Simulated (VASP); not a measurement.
A convergence study with VASP on Sn (diamond): one setting is varied, all else stays as given below, so the limit is that of these other settings.

```
CELL_PARAMETERS angstrom
      0.00000     3.24450     3.24450
      3.24450     0.00000     3.24450
      3.24450     3.24450     0.00000
ATOMIC_POSITIONS crystal
  Sn 0.00000 0.00000 0.00000
  Sn 0.25000 0.25000 0.25000
```

Method: LDA (Ceperley-Alder, Perdew-Zunger), VASP's LDA PAW potentials (set 64) (plane waves; VASP). The tightest run used: 550 eV cut-off, 12×12×12 Monkhorst-Pack mesh, Gaussian smearing of 0.050 eV, potentials Sn_d.

| setting | E (eV/atom) | pressure (GPa) | irreducible k-points |
|---|---|---|---|
| 1×1×1 mesh | 3.3300 | 58.21 | 1 |
| 2×2×2 mesh | -4.3671 | -0.31 | 2 |
| 3×3×3 mesh | -4.1695 | 1.80 | 4 |

Question: These are the cheaper rows. Estimate the results at 12×12×12 mesh, and how far the last row shown lies from them.

Answer: 
| quantity | tightest run | last row shown is off by |
|---|---|---|
| E (eV/atom) | -4.4713 | 0.3018 |
| pressure (GPa) | -0.34 | 2.14 |

The compound is Sn in the diamond structure, grey tin, stable below 13 °C. The cell was not relaxed at this level.
